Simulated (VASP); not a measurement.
Here is the system:

```
CELL_PARAMETERS angstrom
      0.00000     2.77850     2.77850
      2.77850     0.00000     2.77850
      2.77850     2.77850     0.00000
ATOMIC_POSITIONS crystal
  Ge 0.00000 0.00000 0.00000
  Se 0.50000 0.50000 0.50000
```

The numbers are results of PBEsol GGA, VASP's PBE PAW potentials (set 64) (plane waves; VASP), not measurements. Settings: 400 eV cut-off, 19×19×19 Γ-centred mesh, Gaussian smearing of 0.010 eV, potentials Ge_d Se.

**Question.** The job: GeSe (space group Fm-3m), 2 atoms, PBEsol, optics run with many empty bands, 400 eV, 19×19×19 Γ-centred mesh. Roughly how much core time does it take on a busy server core?

**Answer.** About 2 core-minutes (one run on a shared machine, a rough figure). It had 220 irreducible k-points, 42 bands, up to 794 plane waves and 12 electronic steps.

The structure comes from a computed database's GeSe entry (Fm-3m); how it stands against other phases isn't given here. It was relaxed first.
